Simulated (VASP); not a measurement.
All values below come from vdW-DF-cx, VASP's PBE PAW potentials (set 64) (plane waves; VASP).

Input for VASP

KPOINTS:
```
Regular mesh
0
gamma
  7 7 7
0 0 0
```

### INCAR
```
ISMEAR = 0   # Gaussian
LREAL = .False.   # projection in real space or not
SIGMA = 0.05   # width (eV)
IBRION = 2
ISIF = 4   # ions and shape, fixed volume
LCHARG = .False.
LUSE_VDW = .True.
LASPH = .True.   # aspherical one-centre terms
EDIFFG = -0.01
ENCUT = 520   # plane-wave cut-off (eV)
SYSTEM = Sb
EDIFF = 1E-7   # SCF stop (eV)
AGGAC = 0.0
ALGO = Normal   # blocked Davidson
LMAXMIX = 4   # l cut-off of mixed one-centre charges
NSW = 30   # most ionic steps
LWAVE = .False.
GGA = CX
NELM = 100
PREC = Accurate
```

POSCAR:
```
Sb
1.0
  3.8763847785  -2.1499044922  -0.0237136037
  3.8763847785   2.1499044922  -0.0237136037
  2.7056375790   0.0000000000   3.5112012728
Sb
2
Cart
  2.4640502659  -0.0000000000   0.8160815787
  7.9943568701  -0.0000000000   2.6476924867
```

POTCAR, in this order: Sb (PBE.64 set). Program: vasp_std.

Output of the run:

OSZICAR:
```
       N       E                     dE             d eps       ncg     rms          rms(c)
DAV:   1     0.421035911031E+02    0.42104E+02   -0.37569E+03   792   0.880E+02
DAV:   2    -0.313049015053E+01   -0.45234E+02   -0.44037E+02  1151   0.127E+02
DAV:   3    -0.471293258289E+01   -0.15824E+01   -0.15611E+01   960   0.287E+01
DAV:   4    -0.472822924887E+01   -0.15297E-01   -0.15290E-01  1002   0.310E+00
DAV:   5    -0.472832706287E+01   -0.97814E-04   -0.97812E-04   915   0.256E-01    0.284E+00
DAV:   6    -0.472618605069E+01    0.21410E-02   -0.25001E-03   878   0.424E-01    0.173E+00
DAV:   7    -0.472533420329E+01    0.85185E-03   -0.62254E-03   843   0.662E-01    0.718E-02
DAV:   8    -0.472541845749E+01   -0.84254E-04   -0.14004E-04   842   0.955E-02    0.176E-02
DAV:   9    -0.472543580828E+01   -0.17351E-04   -0.22350E-05   877   0.382E-02    0.569E-03
DAV:  10    -0.472543623262E+01   -0.42434E-06   -0.22078E-06   946   0.997E-03    0.844E-04
DAV:  11    -0.472543634046E+01   -0.10784E-06   -0.15216E-07   680   0.295E-03    0.569E-04
DAV:  12    -0.472543643510E+01   -0.94637E-07   -0.34925E-08   429   0.137E-03
   1 F= -.47254364E+01 E0= -.47254364E+01  d E =-.472544E+01
       N       E                     dE             d eps       ncg     rms          rms(c)
DAV:   1    -0.472681269412E+01   -0.13764E-02   -0.37174E-02   857   0.118E+00    0.441E-02
DAV:   2    -0.472689650797E+01   -0.83814E-04   -0.96350E-04   830   0.263E-01    0.218E-02
DAV:   3    -0.472689031205E+01    0.61959E-05   -0.21645E-05   936   0.367E-02    0.743E-03
DAV:   4    -0.472688989978E+01    0.41227E-06   -0.24228E-06   860   0.112E-02    0.267E-03
DAV:   5    -0.472688981978E+01    0.80009E-07   -0.23810E-07   745   0.325E-03
   2 F= -.47268898E+01 E0= -.47268898E+01  d E =-.145338E-02
       N       E                     dE             d eps       ncg     rms          rms(c)
DAV:   1    -0.472741969610E+01   -0.52980E-03   -0.10716E-01   859   0.201E+00    0.722E-02
DAV:   2    -0.472766421610E+01   -0.24452E-03   -0.27657E-03   829   0.445E-01    0.373E-02
DAV:   3    -0.472764877158E+01    0.15445E-04   -0.63165E-05   928   0.627E-02    0.120E-02
DAV:   4    -0.472764851419E+01    0.25739E-06   -0.62605E-06   849   0.184E-02    0.451E-03
DAV:   5    -0.472764838718E+01    0.12701E-06   -0.67294E-07   856   0.536E-03    0.790E-04
DAV:   6    -0.472764840781E+01   -0.20621E-07   -0.58762E-08   417   0.174E-03
   3 F= -.47276484E+01 E0= -.47276481E+01  d E =-.221197E-02
       N       E                     dE             d eps       ncg     rms          rms(c)
DAV:   1    -0.472766165623E+01   -0.13269E-04   -0.17272E-03   859   0.254E-01    0.949E-03
DAV:   2    -0.472766600525E+01   -0.43490E-05   -0.44679E-05   830   0.565E-02    0.474E-03
DAV:   3    -0.472766605488E+01   -0.49624E-07   -0.93315E-07   927   0.778E-03
   4 F= -.47276661E+01 E0= -.47276658E+01  d E =-.222962E-02
       N       E                     dE             d eps       ncg     rms          rms(c)
DAV:   1    -0.472772679499E+01   -0.60790E-04   -0.17071E-03   817   0.244E-01    0.176E-02
DAV:   2    -0.472772298388E+01    0.38111E-05   -0.40412E-05   828   0.505E-02    0.102E-02
DAV:   3    -0.472772091231E+01    0.20716E-05   -0.11605E-05   999   0.205E-02    0.192E-03
DAV:   4    -0.472772098880E+01   -0.76496E-07   -0.10230E-06   821   0.777E-03    0.114E-03
DAV:   5    -0.472772099720E+01   -0.84005E-08   -0.72416E-08   413   0.206E-03
   5 F= -.47277210E+01 E0= -.47277207E+01  d E =-.549423E-04
```

**OUTCAR**
```
------------------------ aborting loop because EDIFF is reached ----------------------------------------
  FORCE on cell =-STRESS in cart. coord.  units (eV):
  Direction    XX          YY          ZZ          XY          YZ          ZX
  --------------------------------------------------------------------------------------
  Total        0.5486860      0.5695997      0.5673058      0.0000000     -0.0000000     -0.0069267
  in kB       14.9506555     15.5205149     15.4580104      0.0000000     -0.0000000     -0.1887383
  external PRESSURE =      15.3097269 kB  Pullay stress =       0.0000000 kB
  volume of cell :       58.80
      direct lattice vectors                 reciprocal lattice vectors
     3.855677577 -2.156702136 -0.034706052     0.128793667 -0.231835445 -0.098344441
     3.855677577  2.156702136 -0.034706052     0.128793667  0.231835445 -0.098344441
     2.681228623 -0.000000000  3.511385708     0.002545958  0.000000000  0.282843808
 POSITION                                       TOTAL-FORCE (eV/Angst)
 -----------------------------------------------------------------------------------
      2.46279     -0.00000      0.81566        -0.004112      0.000000     -0.001362
      7.92979     -0.00000      2.62631         0.004112     -0.000000      0.001362
 -----------------------------------------------------------------------------------
    total drift:                               -0.000000     -0.000000     -0.000000
  FREE ENERGIE OF THE ION-ELECTRON SYSTEM (eV)
  ---------------------------------------------------
  free  energy   TOTEN  =        -4.7277209972 eV

  energy  without entropy=       -4.7277203718  energy(sigma->0) =       -4.72772068

 reached required accuracy - stopping structural energy minimisation
```
(Selected blocks of OUTCAR.)

### CONTCAR
```
Sb
   1.00000000000000
     3.8556775768979761   -2.1567021363092733   -0.0347060516155329
     3.8556775768979761    2.1567021363092733   -0.0347060516155329
     2.6812286227644906   -0.0000000000000000    3.5113857075896959
  Sb
     2
Direct
     0.2369756536711888    0.2369756536711888    0.2369756536771895
     0.7630243463288112    0.7630243463288112    0.7630243463228105
```

OUTCAR:
```
 val. band max:        7.2352665199   @ k =   0.2857   0.1429   0.1429

 cond. band min:       7.5040690234   @ k =   0.4286   0.4286   0.4286


 Fermi energy:         7.3709410279

 k-point     1 :       0.0000    0.0000    0.0000
  band No.  band energies     occupation
      1      -5.3620      2.00000
      2       2.8163      2.00000
      3       5.5015      2.00000
      4       5.6238      2.00000
      5       5.6238      2.00000
      6       9.8997      0.00000
      7      10.3332      0.00000
      8      10.3332      0.00000
      9      12.3738      0.00000

 k-point     2 :       0.1429    0.0000    0.0000
  band No.  band energies     occupation
      1      -5.1336      2.00000
      2       1.8033      2.00000
      3       5.5397      2.00000
      4       5.6127      2.00000
      5       6.1127      2.00000
      6       9.5160      0.00000
      7       9.6875      0.00000
      8       9.7368      0.00000
      9      11.9785      0.00000

 k-point     3 :       0.2857    0.0000    0.0000
  band No.  band energies     occupation
      1      -4.4556      2.00000
      2      -0.0080      2.00000
      3       5.6393      2.00000
      4       5.6532      2.00000
      5       6.6346      2.00000
      6       8.4550      0.00000
      7       8.5557      0.00000
      8       8.6616      0.00000
      9      12.7560      0.00000

 k-point     4 :       0.4286    0.0000    0.0000
  band No.  band energies     occupation
      1      -3.3710      2.00000
      2      -1.7626      2.00000
      3       5.7370      2.00000
      4       5.8816      2.00000
      5       6.9910      2.00000
      6       7.5248      0.00001
      7       7.7782      0.00000
      8       7.8439      0.00000
      9      14.5802      0.00000

 k-point     5 :       0.1429    0.1429    0.0000
  band No.  band energies     occupation
      1      -5.0669      2.00000
      2       1.7542      2.00000
      3       4.9824      2.00000
...
```

Unless said otherwise, spin-orbit coupling is left out, though it shifts the bands of the heavy elements here.

The compound is Sb in the a7 structure, a semimetal. The band edges above are read only at the points of the 7 × 7 × 7 mesh, which miss the band overlap, so the gap between them is an artefact of the mesh. This cell is one point of a volume scan, at 0.97 of the reference volume. Symmetry was kept, so distortions that lower it aren't found.
